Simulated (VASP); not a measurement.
All values below come from PBEsol GGA, VASP's PBE PAW potentials (set 64) (plane waves; VASP).

The input files of a VASP run:

**INCAR**
```
SYSTEM = NbC
PREC = Accurate
ENCUT = 400
EDIFF = 1E-6
NELM = 100
ALGO = Normal
LREAL = .FALSE.
LASPH = .TRUE.
ISMEAR = -1
SIGMA = 0.05
GGA = PS
LMAXMIX = 4
LWAVE = .FALSE.
LCHARG = .FALSE.
ISIF = 2
```

### KPOINTS
```
Automatic mesh
0
G
17 17 17
```

**POSCAR**
```
NbC
1.0
  0.0000000000   2.2350000000   2.2350000000
  2.2350000000   0.0000000000   2.2350000000
  2.2350000000   2.2350000000   0.0000000000
Nb C
1 1
direct
  0.0000000000   0.0000000000   0.0000000000
  0.5000000000   0.5000000000   0.5000000000
```

POTCAR, in this order: Nb_sv C (PBE.64 set). Program: vasp_std.

The run wrote:

File OSZICAR:
```
       N       E                     dE             d eps       ncg     rms          rms(c)
DAV:   1     0.113721858536E+03    0.11372E+03   -0.79890E+03  3976   0.116E+03
DAV:   2    -0.189604466850E+02   -0.13268E+03   -0.12694E+03  4704   0.414E+02
DAV:   3    -0.251031830466E+02   -0.61427E+01   -0.59324E+01  5776   0.741E+01
DAV:   4    -0.254234953893E+02   -0.32031E+00   -0.31873E+00  5732   0.172E+01
DAV:   5    -0.254405694941E+02   -0.17074E-01   -0.17054E-01  6316   0.295E+00    0.132E+01
DAV:   6    -0.219887470574E+02    0.34518E+01   -0.17644E+01  5828   0.360E+01    0.405E+00
DAV:   7    -0.218723224699E+02    0.11642E+00   -0.71242E-01  5032   0.832E+00    0.237E+00
DAV:   8    -0.218616638502E+02    0.10659E-01   -0.12437E-01  5028   0.325E+00    0.430E-01
DAV:   9    -0.218603024996E+02    0.13614E-02   -0.18172E-02  5780   0.932E-01    0.267E-01
DAV:  10    -0.218602939850E+02    0.85146E-05   -0.14647E-03  5556   0.495E-01    0.399E-02
DAV:  11    -0.218602658220E+02    0.28163E-04   -0.19046E-04  5144   0.980E-02    0.226E-02
DAV:  12    -0.218602630222E+02    0.27999E-05   -0.14758E-05  5656   0.537E-02    0.715E-03
DAV:  13    -0.218602629012E+02    0.12098E-06   -0.44043E-07  2812   0.905E-03
   1 F= -.21860263E+02 E0= -.21857561E+02  d E =-.540407E-02
```

**OUTCAR**
```
------------------------ aborting loop because EDIFF is reached ----------------------------------------
  FORCE on cell =-STRESS in cart. coord.  units (eV):
  Direction    XX          YY          ZZ          XY          YZ          ZX
  --------------------------------------------------------------------------------------
  Total       -0.8216944     -0.8216944     -0.8216944     -0.0000000     -0.0000000      0.0000000
  in kB      -58.9601176    -58.9601176    -58.9601176     -0.0000000     -0.0000000      0.0000000
  external PRESSURE =     -58.9601176 kB  Pullay stress =       0.0000000 kB
  volume of cell :       22.33
      direct lattice vectors                 reciprocal lattice vectors
     0.000000000  2.235000000  2.235000000    -0.223713647  0.223713647  0.223713647
     2.235000000  0.000000000  2.235000000     0.223713647 -0.223713647  0.223713647
     2.235000000  2.235000000  0.000000000     0.223713647  0.223713647 -0.223713647
  FREE ENERGIE OF THE ION-ELECTRON SYSTEM (eV)
  ---------------------------------------------------
  free  energy   TOTEN  =       -21.8602629012 eV

  energy  without entropy=      -21.8548588271  energy(sigma->0) =      -21.85756086
```
(Selected blocks of OUTCAR.)

**OUTCAR**
```
 val. band max:       12.4734596809   @ k =  -0.2353   0.1176   0.0000

 cond. band min:      12.5002760845   @ k =   0.0588   0.0000   0.0000


 Fermi energy:        12.4892315816

 k-point     1 :       0.0000    0.0000    0.0000
  band No.  band energies     occupation
      1     -43.1663      2.00000
      2     -18.9078      2.00000
      3     -18.9078      2.00000
      4     -18.9078      2.00000
      5      -0.9637      2.00000
      6      11.1315      2.00000
      7      11.1315      2.00000
      8      11.1315      2.00000
      9      12.2586      1.98034
     10      12.2586      1.98034
     11      12.2586      1.98034
     12      12.8110      0.00320

 k-point     2 :       0.0588    0.0000    0.0000
  band No.  band energies     occupation
      1     -43.1626      2.00000
      2     -18.9383      2.00000
      3     -18.9106      2.00000
      4     -18.9106      2.00000
      5      -0.8748      2.00000
      6      10.7180      2.00000
      7      10.9984      2.00000
      8      10.9984      2.00000
      9      11.6835      2.00000
     10      11.6835      2.00000
     11      12.5003      0.89000
     12      13.6955      0.00000

 k-point     3 :       0.1176    0.0000    0.0000
  band No.  band energies     occupation
      1     -43.1522      2.00000
      2     -19.0253      2.00000
      3     -18.9187      2.00000
      4     -18.9187      2.00000
      5      -0.6153      2.00000
      6       9.9035      2.00000
      7      10.2919      2.00000
      8      10.2919      2.00000
      9      11.6973      2.00000
     10      11.6973      2.00000
     11      12.8530      0.00138
     12      14.9072      0.00000

 k-point     4 :       0.1765    0.0000    0.0000
  band No.  band energies     occupation
      1     -43.1365      2.00000
      2     -19.1555      2.00000
      3     -18.9309      2.00000
      4     -18.9309      2.00000
      5      -0.2061      2.00000
      6       8.9696      2.00000
...
```

At this cut-off the stress carries a Pulay error, which pulls relaxed volumes low.

The structure is a typed NbC crystal (Fm-3m). The cell was not relaxed at this level. The run is one of a series of settings (GGA = PS against the base run), some of them coarse on purpose. The electron count is odd and the run is not spin-polarised, which forces a metal.
